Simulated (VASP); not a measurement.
# Li31F33 (a cell with a defect) in VASP: single point with PBEsol

Aim: the single point of Li31F33 (a cell with a defect) with PBEsol.

Program: VASP 6.6.1. These are calculated values, not measurements. Logs are shortened: lines on timing, memory, paths and dates and some standing lists are left out, and cuts for length are marked.

**1. The cell of the first run**

The cell holds a defect, 64 atoms: a = 8.015 Å, b = 8.015 Å, c = 8.015 Å, α = 90.00°, β = 90.00°, γ = 90.00°.

**2. Single point, PBEsol, collinear spin**

INCAR

```
ALGO = Normal
EDIFF = 1E-6
ENCUT = 650
GGA = PS
GGA_COMPAT = F
ISIF = 2
ISMEAR = -1
ISPIN = 2
ISYM = 0
LASPH = T
LCHARG = T
LELF = T
LORBIT = 11
LREAL = Auto
LVHAR = T
LWAVE = F
MAGMOM = 0 0 0 0.286 0 0 0 0.286 0 0 0 0 0 0.286 0 0.286 0 0 0 0 0 0 0.286 0.286 0.286 0 0 0 0 0 0 0 0 0 0 0 0 0 0 0 0 0 0 0 0 0 0 0 0 0 0 0 0 0 0 0 0 0 0 0 0 0 0 0
NBANDS = 204
NCORE = 4
NELECT = 322.0
NELM = 200
NUPDOWN = 2.0
PREC = Accurate
SIGMA = 0.05
```

KPOINTS

```
Automatic mesh
0
Gamma
  1 1 1
  0.25 0.25 0.25
```

POSCAR

```
Li31F33
1.0
    8.0151850000      0.0000000000      0.0000000000
    0.0000000000      8.0151850000      0.0000000000
    0.0000000000      0.0000000000      8.0151850000
F Li
33 31
Direct
    0.2502130000      0.0004450000      0.0001980000
    0.2504630000      0.0005980000      0.5001580000
    0.2504710000      0.5006550000      0.0001970000
    0.2404430000      0.4997240000      0.4993560000
    0.7493590000      0.0003880000      0.0001770000
    0.7492610000      0.0005110000      0.4998540000
    0.7486330000      0.5007740000      0.9997940000
    0.7592950000      0.5004810000      0.5003300000
    0.9999110000      0.2511280000      0.0002950000
    0.0001380000      0.2511980000      0.5000490000
    0.9996120000      0.7502830000      0.9998690000
    0.9998230000      0.7495390000      0.4998710000
    0.4996310000      0.2512430000      0.0002610000
    0.4990810000      0.2403060000      0.4994230000
    0.4997200000      0.7498160000      0.0002740000
    0.5004530000      0.7602420000      0.5003260000
    0.0000950000      0.0006280000      0.2503310000
    0.9998370000      0.0005720000      0.7498410000
    0.0001390000      0.5006600000      0.2509060000
    0.9996350000      0.5004500000      0.7489580000
    0.4994430000      0.0008630000      0.2510200000
    0.4997110000      0.0004430000      0.7494540000
    0.4991620000      0.4995210000      0.2408140000
    0.5002770000      0.5010800000      0.7598390000
    0.5001520000      0.5000630000      0.5007990000
    0.2504570000      0.2511660000      0.2507250000
    0.2510500000      0.2513660000      0.7494730000
    0.2507090000      0.7497790000      0.2509950000
    0.2507540000      0.7493470000      0.7490050000
    0.7492550000      0.2517580000      0.2510980000
    0.7485320000      0.2511560000      0.7489280000
    0.7487050000      0.7493650000      0.2506390000
    0.7491310000      0.7499910000      0.7492150000
    0.0002070000      0.0012800000      0.0000230000
    0.9996710000      0.0001440000      0.5000540000
    0.9993180000      0.4997900000      0.9999310000
    0.9999510000      0.5006380000      0.5000770000
    0.4991860000      0.0004380000      0.0004210000
    0.4994760000      0.0001890000      0.5001060000
    0.4995220000      0.5007710000      0.0003730000
    0.2479980000      0.2488420000      0.9989560000
    0.2467130000      0.2476160000      0.5011140000
    0.2481480000      0.7524120000      0.0004880000
    0.2472160000      0.7531930000      0.4995860000
    0.7512490000      0.2490700000      0.9996550000
    0.7529490000      0.2475240000      0.5006270000
    0.7509190000      0.7518610000      0.0014930000
    0.7523660000      0.7534240000      0.4984950000
    0.2492790000      0.9996920000      0.2488700000
    0.2478710000      0.0007480000      0.7513150000
    0.2468280000      0.5014310000      0.2469910000
    0.2464510000      0.5006510000      0.7530400000
    0.7504420000      0.9999210000      0.2484880000
    0.7513690000      0.0014720000      0.7518420000
    0.7527200000      0.5008730000      0.2470220000
    0.7532080000      0.4992480000      0.7528820000
    0.9982720000      0.2486530000      0.2486190000
    0.0000060000      0.2493520000      0.7516520000
    0.9995980000      0.7521690000      0.2486060000
    0.0006860000      0.7514890000      0.7512490000
    0.5010250000      0.2474480000      0.2468890000
    0.4994110000      0.2475850000      0.7532620000
    0.4998110000      0.7535960000      0.2478750000
    0.4989140000      0.7537400000      0.7529300000
```

Potentials or basis: VASP PAW PBE potentials, release 64 (F, Li_sv).

On the command line:

```bash
> cat potpaw_PBE.64/F/POTCAR potpaw_PBE.64/Li_sv/POTCAR > POTCAR
> mpirun -np 4 vasp_std > vasp.out
```

OUTCAR:

```text
EDIFF = 1E-6
   ENCUT = 650
   GGA = PS
   ISIF = 2
   ISMEAR = -1
   ISPIN = 2
   ISYM = 0
   LASPH = T
   LORBIT = 11
   LREAL = Auto
   NELECT = 322.0
   NELM = 200
   NUPDOWN = 2.0
   PREC = Accurate

 ion  position               nearest neighbor table
   1  0.250  0.000  0.000-  43 1.99  41 1.99  49 1.99  50 1.99  38 2.00  34 2.00
   2  0.250  0.001  0.500-  42 1.98  44 1.98  39 2.00  35 2.01  50 2.01  49 2.01
   3  0.250  0.501  0.000-  51 1.98  52 1.98  40 2.00  36 2.01  43 2.02  41 2.02
   4  0.240  0.500  0.499-  37 1.93  42 2.02  51 2.02  44 2.03  52 2.03
   5  0.749  0.000  0.000-  53 1.99  54 1.99  47 1.99  45 1.99  38 2.01  34 2.01
   6  0.749  0.001  0.500-  46 1.98  48 1.98  39 2.00  35 2.01  53 2.01  54 2.02
   7  0.749  0.501  1.000-  56 1.98  55 1.98  40 2.00  36 2.01  47 2.01  45 2.02
   8  0.759  0.500  0.500-  37 1.93  56 2.02  46 2.03  48 2.03  55 2.03
   9  1.000  0.251  0.000-  41 1.99  57 1.99  58 1.99  36 1.99  45 1.99  34 2.00
  10  0.000  0.251  0.500-  42 1.98  46 1.98  37 2.00  35 2.01  57 2.02  58 2.02
  11  1.000  0.750  1.000-  43 1.99  60 1.99  47 1.99  59 1.99  36 2.01  34 2.01
  12  1.000  0.750  0.500-  44 1.98  48 1.98  37 1.99  35 2.01  59 2.01  60 2.01
  13  0.500  0.251  0.000-  61 1.98  62 1.98  40 2.00  38 2.01  45 2.02  41 2.02
  14  0.499  0.240  0.499-  39 1.92  42 2.02  61 2.02  62 2.04  46 2.04
  15  0.500  0.750  0.000-  64 1.98  63 1.98  40 2.00  38 2.01  47 2.01  43 2.02
  16  0.500  0.760  0.500-  39 1.92  48 2.02  63 2.02  64 2.03  44 2.03
  17  0.000  0.001  0.250-  57 1.99  59 1.99  49 2.00  53 2.00  35 2.00  34 2.01
  18  1.000  0.001  0.750-  50 1.99  54 1.99  58 1.99  60 2.00  35 2.00  34 2.01
  19  0.000  0.501  0.251-  51 1.98  55 1.98  37 2.00  36 2.01  59 2.02  57 2.02
  20  1.000  0.500  0.749-  56 1.98  52 1.98  37 1.99  36 2.01  60 2.01  58 2.01
  21  0.499  0.001  0.251-  61 1.98  63 1.98  39 2.00  49 2.01  38 2.01  53 2.01
  22  0.500  0.000  0.749-  64 1.98  62 1.98  39 2.00  38 2.01  54 2.02  50 2.02
  23  0.499  0.500  0.241-  40 1.93  61 2.02  51 2.02  55 2.03  63 2.04
  24  0.500  0.501  0.760-  40 1.93  64 2.03  56 2.03  62 2.03  52 2.04
  25  0.500  0.500  0.501-
  26  0.250  0.251  0.251-  51 2.01  42 2.01  61 2.01  49 2.02  41 2.02  57 2.02
  27  0.251  0.251  0.749-  62 1.99  42 1.99  52 2.00  41 2.00  50 2.01  58 2.01
  28  0.251  0.750  0.251-  51 1.99  44 1.99  63 2.00  49 2.00  43 2.01  59 2.01
  29  0.251  0.749  0.749-  64 1.99  52 1.99  44 2.00  60 2.00  50 2.02  43 2.02
  30  0.749  0.252  0.251-  61 1.99  57 2.00  55 2.00  46 2.00  45 2.02  53 2.02
  31  0.749  0.251  0.749-  56 1.99  46 1.99  62 2.00  54 2.00  45 2.01  58 2.02
[... 31 lines left out ...]
  63  0.500  0.754  0.248-  21 1.98  15 1.98  32 2.00  28 2.00  16 2.02  23 2.04
  64  0.499  0.754  0.753-  22 1.98  15 1.98  29 1.99  33 2.01  16 2.03  24 2.03

IMPORTANT INFORMATION: All symmetrisations will be switched off!
NOSYMM: (Re-)initialisation of all symmetry stuff for point group C_1.

----------------------------------------------------------------------------------------

                                     Primitive cell

  volume of cell :     514.9211

  direct lattice vectors                    reciprocal lattice vectors
     8.015185000  0.000000000  0.000000000     0.124763184  0.000000000  0.000000000
     0.000000000  8.015185000  0.000000000     0.000000000  0.124763184  0.000000000
     0.000000000  0.000000000  8.015185000     0.000000000  0.000000000  0.124763184

  length of vectors
     8.015185000  8.015185000  8.015185000     0.124763184  0.124763184  0.124763184

  position of ions in fractional coordinates (direct lattice)
     0.250213000  0.000445000  0.000198000
     0.250463000  0.000598000  0.500158000
     0.250471000  0.500655000  0.000197000
     0.240443000  0.499724000  0.499356000
     0.749359000  0.000388000  0.000177000
     0.749261000  0.000511000  0.499854000
[... 56 lines left out ...]
     0.499811000  0.753596000  0.247875000
     0.498914000  0.753740000  0.752930000

  ion indices of the primitive-cell ions
   primitive index   ion index
                 1           1
                 2           2
                 3           3
                 4           4
                 5           5
                 6           6
[... 56 lines left out ...]
                63          63
                64          64

[... 53 lines left out ...]
   NSW    =      0    number of steps for IOM
   IBRION =     -1    ionic relax: 0-MD 1-quasi-New 2-CG
   NFREE  =      0    steps in history (QN), initial steepest desc. (CG)
   ISIF   =      2    stress and relaxation
   ISYM   =      0    0-nonsym 1-usesym 2-fastsym
   POTIM  = 0.5000    time-step for ionic-motion
   TEBEG  =    0.0;   TEEND  =   0.0 temperature during run
   PSTRESS=    0.0 pullay stress
   NELECT =     322.0000    total number of electrons
   NUPDOWN=       2.0000    fix difference up-down
   EMIN   =  10.00;   EMAX   =-10.00  energy-range for DOS
   EFERMI =   0.00;   METHOD = LEGACY
   ISMEAR =    -1;   SIGMA  =   0.05  broadening in eV -4-tet -1-fermi 0-gaus
   EFERMI_NEDOS =   21; number of points for ismear=-14 and -15
   IALGO  =     38    algorithm
   IMIX   =      4    mixing-type and parameters
     AMIX     =   0.40;   BMIX     =  1.00
     AMIX_MAG =   1.60;   BMIX_MAG =  1.00
  volume/ion in A,a.u.               =       8.05        54.29
  Fermi-wavevector in a.u.,A,eV,Ry     =   1.399952  2.645526 26.665602  1.959866
  Thomas-Fermi vector in A             =   2.522961
   LORBIT       =     11    0 simple, 1 ext, 2 COOP (PROOUT), +10 PAW based schemes
   GGA     = PS    functional components
   LHFCALC =     F    Hartree Fock is set to
   AEXX    =    0.0000 exact exchange contribution
   IVDW    =     0    specifies the selected vdW correction
   LEPSILON=     F    determine dielectric tensor
   LRPA    =     F    only Hartree local field effects (RPA)
 spin polarized calculation
  energy-cutoff  :      650.00
  volume of cell :      514.92
 maximum number of plane-waves:     19339
 NGX is ok and might be reduce to    70
   NGX = 33   NGY = 33   NGZ = 33

 number of electron     321.9999953 magnetization       2.0000003

 Free energy of the ion-electron system (eV)
  ---------------------------------------------------
  ext. energy  EPLUGINS =         0.00000000
  ---------------------------------------------------
  free energy    TOTEN  =      -306.10020916 eV

  energy without entropy =     -305.96585973  energy(sigma->0) =     -306.03303444

 E-fermi :  -0.8549     XC(G=0): -10.2673

 val. band max:       -1.1321756804   @ k =   0.2500   0.2500   0.2500
 cond. band min:      -0.5588965361   @ k =   0.2500  -0.2500   0.2500
 fundamental gap:      0.5732791443
 Fermi energy:        -1.0984849719

 spin component 1

 k-point     1 :       0.2500    0.2500    0.2500
  band No.  band energies     occupation
      1     -41.1516      1.00000
      2     -41.1488      1.00000
      3     -41.1449      1.00000
      4     -41.0808      1.00000
      5     -41.0739      1.00000
      6     -41.0710      1.00000
[... 693 lines left out ...]
    172      10.4641      0.00000
    173      10.5299      0.00000
 Fermi energy:        -0.8549483331

 spin component 2

 k-point     1 :       0.2500    0.2500    0.2500
  band No.  band energies     occupation
      1     -41.1462      1.00000
      2     -41.1433      1.00000
      3     -41.1394      1.00000
      4     -41.0812      1.00000
      5     -41.0745      1.00000
      6     -41.0716      1.00000
[... 693 lines left out ...]
    172      10.4770      0.00000
    173      10.5460      0.00000
 [bands above 173 left out]

------------------------ aborting loop because EDIFF is reached ----------------------------------------

  FORCE on cell =-STRESS in cart. coord.  units (eV):
  Direction    XX          YY          ZZ          XY          YZ          ZX
  --------------------------------------------------------------------------------------
  -------------------------------------------------------------------------------------
  Total      -11.5019643    -11.5101293    -11.4934387      0.0252859      0.0521785      0.0360776
  in kB      -35.7883723    -35.8137776    -35.7618448      0.0786773      0.1623534      0.1122555
  external PRESSURE =     -35.7879982 kB  Pullay stress =       0.0000000 kB

 VOLUME and BASIS-vectors are now :
 -----------------------------------------------------------------------------
  energy-cutoff  :      650.00
  volume of cell :      514.92
      direct lattice vectors                 reciprocal lattice vectors
     8.015185000  0.000000000  0.000000000     0.124763184  0.000000000  0.000000000
     0.000000000  8.015185000  0.000000000     0.000000000  0.124763184  0.000000000
     0.000000000  0.000000000  8.015185000     0.000000000  0.000000000  0.124763184

 POSITION                                       TOTAL-FORCE (eV/Angst)
 -----------------------------------------------------------------------------------
      2.00550      0.00357      0.00159        -0.016602     -0.002929     -0.012687
      2.00751      0.00479      4.00886         0.003084     -0.017076      0.005673
      2.00757      4.01284      0.00158        -0.003099      0.002087     -0.016149
      1.92720      4.00538      4.00243         0.010158      0.025921      0.028609
      6.00625      0.00311      0.00142         0.007655      0.017263      0.010497
      6.00547      0.00410      4.00642        -0.010666      0.000664     -0.004609
[... 56 lines left out ...]
      4.00608      6.04021      1.98676        -0.006407     -0.028041     -0.008513
      3.99889      6.04137      6.03487         0.035140     -0.013676     -0.002223
 -----------------------------------------------------------------------------------
    total drift:                               -0.004044      0.010282      0.003091

  FREE ENERGIE OF THE ION-ELECTRON SYSTEM (eV)
  ---------------------------------------------------
  free  energy   TOTEN  =      -306.1002091564 eV

  energy  without entropy=     -305.9658597254  energy(sigma->0) =     -306.03303444

 total charge

# of ion       s       p       d       tot
------------------------------------------
    1        1.722   4.383   0.000   6.105
    2        1.723   4.379   0.000   6.101
    3        1.723   4.378   0.000   6.101
    4        1.733   4.299   0.000   6.032
    5        1.722   4.381   0.000   6.104
    6        1.723   4.378   0.000   6.101
[... 56 lines left out ...]
   63        2.017   0.052   0.000   2.069
   64        2.017   0.052   0.000   2.069
--------------------------------------------------
tot        119.491 145.245   0.000 264.736

 magnetization (x)

# of ion       s       p       d       tot
------------------------------------------
    1       -0.000  -0.037   0.000  -0.037
    2       -0.000  -0.015   0.000  -0.015
    3       -0.000  -0.017   0.000  -0.017
    4        0.003   0.247   0.000   0.250
    5       -0.000  -0.039   0.000  -0.039
    6       -0.000  -0.015   0.000  -0.015
[... 56 lines left out ...]
   63       -0.000  -0.000   0.000  -0.000
   64       -0.000  -0.000   0.000  -0.000
--------------------------------------------------
tot          0.019   1.879   0.000   1.898
```

Run time: 6.7 min. Hardware: 4 MPI ranks of AMD EPYC 9R45 (Zen 5), shared host; peak memory 0.42 GiB.

Results:

```
Free energy                                           : -306.1002 eV
Largest force                                         : 0.065 eV/Å
Net moment                                            : 2.00 μB per cell
Site moments                                          : F -0.04, -0.01, -0.02, +0.25, +1.06, -0.03 (each value once); Li +0.00, -0.00 (each value once) μB
Valence electrons inside the program's atomic spheres : F 6.11, 6.10, 6.03, 5.71 (each value once); Li 2.07, 2.08 (each value once)
```

Forces on the atoms (eV/Å):
```
F   -0.017 -0.003 -0.013
F    0.003 -0.017  0.006
F   -0.003  0.002 -0.016
F    0.010  0.026  0.029
F    0.008  0.017  0.010
F   -0.011  0.001 -0.005
F    0.010 -0.019  0.013
F    0.002 -0.005 -0.013
F   -0.019 -0.014 -0.025
F   -0.019  0.004  0.014
F    0.011  0.004  0.012
F    0.004  0.004 -0.003
F    0.011  0.003 -0.014
F    0.028  0.038  0.028
F   -0.008  0.002  0.010
F   -0.023 -0.018 -0.017
F   -0.021 -0.016 -0.009
F    0.007  0.009  0.009
F   -0.026  0.004 -0.002
F    0.011 -0.012  0.008
F    0.022 -0.025  0.000
F   -0.006  0.009 -0.004
F    0.026  0.037  0.008
F   -0.018 -0.023 -0.010
F   -0.016 -0.010 -0.019
F   -0.008 -0.008 -0.010
F   -0.021  0.004  0.001
F    0.002  0.006  0.002
F   -0.011  0.011  0.001
F   -0.003 -0.017 -0.014
F    0.017  0.001  0.016
F    0.002  0.012  0.007
F    0.002  0.000  0.001
Li  -0.010 -0.020  0.004
Li   0.005  0.006 -0.001
Li   0.010  0.022  0.008
Li   0.001 -0.002 -0.008
Li   0.011  0.000 -0.011
Li   0.008  0.009  0.010
Li   0.001 -0.001  0.002
Li   0.034  0.030  0.045
Li   0.012  0.006 -0.044
Li   0.023 -0.033 -0.011
Li   0.003 -0.010  0.012
Li  -0.031  0.021  0.011
Li  -0.016  0.005 -0.018
Li  -0.014 -0.020 -0.051
Li   0.003 -0.009  0.054
Li  -0.007  0.037  0.021
Li   0.034 -0.011 -0.018
Li   0.009 -0.042  0.010
Li   0.024 -0.001 -0.010
Li   0.000  0.020  0.026
Li  -0.024 -0.037 -0.028
Li  -0.013 -0.015  0.012
Li  -0.025  0.049 -0.005
Li   0.047  0.030  0.027
Li  -0.003  0.012 -0.032
Li   0.009 -0.024  0.017
Li  -0.035 -0.009 -0.015
Li  -0.041  0.019  0.016
Li   0.007  0.006 -0.014
Li  -0.006 -0.028 -0.009
Li   0.035 -0.014 -0.002
```

Caveat: the k points lie up to 0.39 Å⁻¹ apart; the cell carries a net charge on a neutralising background, which shifts energy and pressure; the cell is charged against a uniform background, so pressure and absolute levels hang on convention; the PAW data sets were made with another functional, which shifts forces and pressure a little; the total moment is fixed, so each spin has its own Fermi level and the state may be an excited one.
